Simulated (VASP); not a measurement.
# FeP (Fm-3m) in VASP: single point with r2SCAN

Aim: the single point of FeP with r2SCAN.

Everything below comes from runs of VASP 6.6.1. Logs are shortened: lines on timing, memory, paths and dates and some standing lists are left out, and cuts for length are marked.

### 1 The cell of the first run

Symmetry: Fm-3m, No. 225, cubic system. Conventional cell: a = 4.966 Å, b = 4.966 Å, c = 4.966 Å, α = 90.00°, β = 90.00°, γ = 90.00°. Within 3.3 Å of Fe (site symmetry m-3m) lie 6 P at 2.48 Å. P (site symmetry m-3m) has 6 Fe at 2.48 Å within 3.3 Å.

### 2 Single point, r2SCAN, collinear spin, ferromagnetic start

The input, POSCAR:

```
FeP
1.0
    0.0000000000      2.4831627200      2.4831627200
    2.4831627200      0.0000000000      2.4831627200
    2.4831627200      2.4831627200      0.0000000000
Fe P
1 1
Direct
    0.0000000000      0.0000000000      0.0000000000
    0.5000000000      0.5000000000      0.5000000000
```

The input, INCAR.step1:

```
SYSTEM = FeP
  PREC = Accurate
  ENCUT = 660
  ISMEAR = -1
  SIGMA = 0.0759
  LREAL = .False.
  LASPH = .True.
  NELM = 200
  ISPIN = 2
  MAGMOM = 5 0
  LMAXMIX = 4
  NBANDS = 18
  GGA = PE
  ALGO = Normal
  EDIFF = 1E-5
  LWAVE = .True.
  LCHARG = .False.
  GGA_COMPAT = .False.
```

The input, INCAR.step2:

```
SYSTEM = FeP
  PREC = Accurate
  ENCUT = 660
  EDIFF = 1E-6
  ISMEAR = -1
  SIGMA = 0.0759
  LREAL = .False.
  LASPH = .True.
  NELM = 200
  ALGO = Normal
  ISIF = 2
  LWAVE = .False.
  LCHARG = .False.
  ISPIN = 2
  MAGMOM = 5 0
  LORBIT = 11
  LMAXMIX = 4
  METAGGA = R2SCAN
  LMIXTAU = .True.
  NBANDS = 18
  ISTART = 1
  GGA_COMPAT = .False.
```

The input, KPOINTS:

```
regular mesh
0
Gamma
  8 8 8
  0 0 0
```

Potentials or basis: VASP PAW PBE potentials, release 64 (Fe, P).

Run with:

```sh
> cat potpaw_PBE.64/Fe/POTCAR potpaw_PBE.64/P/POTCAR > POTCAR
> cp INCAR.step1 INCAR
> mpirun -np 1 vasp_std > vasp.out
> cp INCAR.step2 INCAR
> mpirun -np 1 vasp_std > vasp.out
```

OUTCAR:

```text
SYSTEM = FeP
   PREC = Accurate
   ENCUT = 660
   EDIFF = 1E-6
   ISMEAR = -1
   LREAL = .False.
   LASPH = .True.
   NELM = 200
   ISIF = 2
   ISPIN = 2
   LORBIT = 11
   METAGGA = R2SCAN
   ISTART = 1

 ion  position               nearest neighbor table
   1  0.000  0.000  0.000-   2 2.48   2 2.48   2 2.48   2 2.48   2 2.48   2 2.48
   2  0.500  0.500  0.500-   1 2.48   1 2.48   1 2.48   1 2.48   1 2.48   1 2.48

  LATTYP: Found a face centered cubic cell.
 ALAT       =     4.9663254400

  Lattice vectors:

 A1 = (   0.0000000000,   2.4831627200,   2.4831627200)
 A2 = (   2.4831627200,   0.0000000000,   2.4831627200)
 A3 = (   2.4831627200,   2.4831627200,   0.0000000000)

Analysis of symmetry for initial positions (statically):
=====================================================================
 Subroutine PRICEL returns:
 Original cell was already a primitive cell.

 Routine SETGRP: Setting up the symmetry group for a
 face centered cubic supercell.

 Subroutine GETGRP returns: Found 48 space group operations
 (whereof 48 operations were pure point group operations)
 out of a pool of 48 trial point group operations.

The static configuration has the point symmetry O_h .

Analysis of symmetry for dynamics (positions and initial velocities):
=====================================================================
 Subroutine PRICEL returns:
 Original cell was already a primitive cell.

 Routine SETGRP: Setting up the symmetry group for a
 face centered cubic supercell.

 Subroutine GETGRP returns: Found 48 space group operations
 (whereof 48 operations were pure point group operations)
 out of a pool of 48 trial point group operations.

The dynamic configuration has the point symmetry O_h .

Analysis of structural, dynamic, and magnetic symmetry:
=====================================================================
 Subroutine PRICEL returns:
 Original cell was already a primitive cell.

 Routine SETGRP: Setting up the symmetry group for a
 face centered cubic supercell.

 Subroutine GETGRP returns: Found 48 space group operations
 (whereof 48 operations were pure point group operations)
 out of a pool of 48 trial point group operations.

The overall configuration has the point symmetry O_h .

 Subroutine INISYM returns: Found 48 space group operations
 (whereof 48 operations are pure point group operations),
 and found     1 'primitive' translations

----------------------------------------------------------------------------------------

                                     Primitive cell

  volume of cell :      30.6228

  direct lattice vectors                    reciprocal lattice vectors
     0.000000000  2.483162720  2.483162720    -0.201356116  0.201356116  0.201356116
     2.483162720  0.000000000  2.483162720     0.201356116 -0.201356116  0.201356116
     2.483162720  2.483162720  0.000000000     0.201356116  0.201356116 -0.201356116

  length of vectors
     3.511722396  3.511722396  3.511722396     0.348759023  0.348759023  0.348759023

  position of ions in fractional coordinates (direct lattice)
     0.000000000  0.000000000  0.000000000
     0.500000000  0.500000000  0.500000000

  ion indices of the primitive-cell ions
   primitive index   ion index
                 1           1
                 2           2

----------------------------------------------------------------------------------------

 KPOINTS: regular mesh

Automatic generation of k-mesh.
 Grid dimensions read from file:
 generate k-points for:    8    8    8

 Generating k-lattice:

  Cartesian coordinates                     Fractional coordinates (reciprocal lattice)
    -0.025169514  0.025169514  0.025169514     0.125000000  0.000000000  0.000000000
     0.025169514 -0.025169514  0.025169514     0.000000000  0.125000000  0.000000000
     0.025169514  0.025169514 -0.025169514     0.000000000  0.000000000  0.125000000

  Length of vectors
     0.043594878  0.043594878  0.043594878

  Shift w.r.t. Gamma in fractional coordinates (k-lattice)
     0.000000000  0.000000000  0.000000000

 Subroutine IBZKPT returns following result:
 ===========================================

 Found     29 irreducible k-points:

 Following reciprocal coordinates:
            Coordinates               Weight
  0.000000  0.000000  0.000000      1.000000
  0.125000  0.000000  0.000000      8.000000
  0.250000  0.000000  0.000000      8.000000
  0.375000  0.000000  0.000000      8.000000
  0.500000  0.000000  0.000000      4.000000
  0.125000  0.125000  0.000000      6.000000
[... 16 lines left out ...]
  0.500000  0.250000  0.125000     48.000000
 -0.375000  0.250000  0.125000     24.000000
 [... further k-points ...]
   k-points           NKPTS =     29   k-points in BZ     NKDIM =     29   number of bands    NBANDS=     18
   number of dos      NEDOS =    301   number of ions     NIONS =      2
   total plane-waves  NPLWV =  27000
   dimension x,y,z NGX =    30 NGY =   30 NGZ =   30
   dimension x,y,z NGXF=    60 NGYF=   60 NGZF=   60
   ions per type =               1   1
   NGX,Y,Z   is equivalent  to a cutoff of  14.20, 14.20, 14.20 a.u.
   NGXF,Y,Z  is equivalent  to a cutoff of  28.40, 28.40, 28.40 a.u.
 SYSTEM =  FeP
   PREC   = accura    normal or accurate (medium, high low for compatibility)
   ISTART =      1    job   : 0-new  1-cont  2-samecut
   ICHARG =      0    charge: 1-file 2-atom 10-const
   ISPIN  =      2    spin polarized calculation?
   LNONCOLLINEAR =      F non collinear calculations
   LSORBIT =      F    spin-orbit coupling
   LASPH  =      T    aspherical Exc in radial PAW
   ENCUT  =  660.0 eV  48.51 Ry    6.96 a.u.   7.36  7.36  7.36*2*pi/ulx,y,z
   NELM   =    200;   NELMIN=  2; NELMDL=  0     # of ELM steps
   EDIFF  = 0.1E-05   stopping-criterion for ELM
   LREAL  =      F    real-space projection
   EDIFFG = 0.1E-04   stopping-criterion for IOM
   NSW    =      0    number of steps for IOM
   IBRION =     -1    ionic relax: 0-MD 1-quasi-New 2-CG
   NFREE  =      0    steps in history (QN), initial steepest desc. (CG)
   ISIF   =      2    stress and relaxation
   ISYM   =      2    0-nonsym 1-usesym 2-fastsym
   POTIM  = 0.5000    time-step for ionic-motion
   TEBEG  =    0.0;   TEEND  =   0.0 temperature during run
   PSTRESS=    0.0 pullay stress
   NELECT =      13.0000    total number of electrons
   NUPDOWN=      -1.0000    fix difference up-down
   EMIN   =  10.00;   EMAX   =-10.00  energy-range for DOS
   EFERMI =   0.00;   METHOD = LEGACY
   ISMEAR =    -1;   SIGMA  =   0.08  broadening in eV -4-tet -1-fermi 0-gaus
   EFERMI_NEDOS =   21; number of points for ismear=-14 and -15
   IALGO  =     38    algorithm
   IMIX   =      4    mixing-type and parameters
     AMIX     =   0.40;   BMIX     =  1.00
     AMIX_MAG =   1.60;   BMIX_MAG =  1.00
  volume/ion in A,a.u.               =      15.31       103.33
  Fermi-wavevector in a.u.,A,eV,Ry     =   1.230384  2.325089 20.597118  1.513845
  Thomas-Fermi vector in A             =   2.365235
   LORBIT       =     11    0 simple, 1 ext, 2 COOP (PROOUT), +10 PAW based schemes
   METAGGA = R2SCAN    functional components
   LHFCALC =     F    Hartree Fock is set to
   AEXX    =    0.0000 exact exchange contribution
   IVDW    =     0    specifies the selected vdW correction
   LEPSILON=     F    determine dielectric tensor
   LRPA    =     F    only Hartree local field effects (RPA)
 spin polarized calculation
  energy-cutoff  :      660.00
  volume of cell :       30.62
 maximum number of plane-waves:      1243
 NGX is ok and might be reduce to    30
   NGX = 15   NGY = 15   NGZ = 15

 number of electron      13.0000003 magnetization       3.2169909

 Free energy of the ion-electron system (eV)
  ---------------------------------------------------
  ext. energy  EPLUGINS =         0.00000000
  ---------------------------------------------------
  free energy    TOTEN  =       -23.08753630 eV

  energy without entropy =      -23.04554483  energy(sigma->0) =      -23.06654056

 E-fermi :   6.4621     XC(G=0): -11.8826

 val. band max:        6.4479658055   @ k =   0.5000   0.3750   0.0000
 cond. band min:       6.4734019114   @ k =  -0.3750   0.3750   0.1250
 fundamental gap:      0.0254361059
 Fermi energy:         6.4620524065

 spin component 1

 k-point     1 :       0.0000    0.0000    0.0000
  band No.  band energies     occupation
      1      -7.2110      1.00000
      2       2.0227      1.00000
      3       2.0227      1.00000
      4       2.0227      1.00000
      5       2.3339      1.00000
      6       2.3339      1.00000
[... 10 lines left out ...]
     17      20.7220      0.00000
     18      20.7220      0.00000
[... 463 lines left out ...]
 k-point    24 :      -0.3750    0.2500    0.1250
  band No.  band energies     occupation
      1      -4.3390      1.00000
      2      -0.2084      1.00000
      3       1.1929      1.00000
      4       1.4680      1.00000
      5       2.5744      1.00000
      6       2.7086      1.00000
[... 10 lines left out ...]
     17      24.6392      0.00000
     18      28.2604      0.00000

 [... further k-points ...]

 spin component 2

 k-point     1 :       0.0000    0.0000    0.0000
  band No.  band energies     occupation
      1      -7.1364      1.00000
      2       5.4874      1.00000
      3       5.4874      1.00000
      4       5.9626      0.99861
      5       5.9627      0.99861
      6       5.9627      0.99861
[... 10 lines left out ...]
     17      22.1292      0.00000
     18      22.1293      0.00000
[... 463 lines left out ...]
 k-point    24 :      -0.3750    0.2500    0.1250
  band No.  band energies     occupation
      1      -4.2439      1.00000
      2       0.3782      1.00000
      3       2.6176      1.00000
      4       3.3476      1.00000
      5       6.7827      0.01442
      6       6.9139      0.00259
[... 10 lines left out ...]
     17      25.1099      0.00000
     18      28.8268      0.00000

 [... further k-points ...]

------------------------ aborting loop because EDIFF is reached ----------------------------------------

  FORCE on cell =-STRESS in cart. coord.  units (eV):
  Direction    XX          YY          ZZ          XY          YZ          ZX
  --------------------------------------------------------------------------------------
  -------------------------------------------------------------------------------------
  Total       -1.6191876     -1.6191876     -1.6191876      0.0000000      0.0000000      0.0000000
  in kB      -84.7153686    -84.7153686    -84.7153686      0.0000000      0.0000000      0.0000000
  external PRESSURE =     -84.7153686 kB  Pullay stress =       0.0000000 kB

 VOLUME and BASIS-vectors are now :
 -----------------------------------------------------------------------------
  energy-cutoff  :      660.00
  volume of cell :       30.62
      direct lattice vectors                 reciprocal lattice vectors
     0.000000000  2.483162720  2.483162720    -0.201356116  0.201356116  0.201356116
     2.483162720  0.000000000  2.483162720     0.201356116 -0.201356116  0.201356116
     2.483162720  2.483162720  0.000000000     0.201356116  0.201356116 -0.201356116

 POSITION                                       TOTAL-FORCE (eV/Angst)
 -----------------------------------------------------------------------------------
      0.00000      0.00000      0.00000         0.000000      0.000000      0.000000
      2.48316      2.48316      2.48316        -0.000000     -0.000000     -0.000000
 -----------------------------------------------------------------------------------
    total drift:                               -0.000000      0.000000      0.000000

  FREE ENERGIE OF THE ION-ELECTRON SYSTEM (eV)
  ---------------------------------------------------
  free  energy   TOTEN  =       -23.0875362953 eV

  energy  without entropy=      -23.0455448343  energy(sigma->0) =      -23.06654056

 total charge

# of ion       s       p       d       tot
------------------------------------------
    1        0.381   0.422   6.076   6.880
    2        1.044   1.438   0.000   2.482
--------------------------------------------------
tot          1.425   1.860   6.076   9.362

 magnetization (x)

# of ion       s       p       d       tot
------------------------------------------
    1        0.079   0.056   3.032   3.167
    2        0.032  -0.019   0.000   0.012
--------------------------------------------------
tot          0.111   0.037   3.032   3.179
```

It took 3.2 min on 1 thread of Intel Xeon (Emerald Rapids), shared host; peak memory 0.22 GiB.

Results:

```yaml
Free_energy: -23.0875 eV
Pressure: -8.5 GPa
Net_moment: 3.22 μB per cell
Site_moments: Fe +3.17; P +0.01 μB
Valence_electrons_inside_the_program's_atomic_spheres: Fe 6.88; P 2.48
```

Caveat: the cell stands under tension; the PAW data sets were made with another functional, which shifts forces and pressure a little; a cell with one magnetic atom can't hold antiferromagnetic order, which such compounds often take.
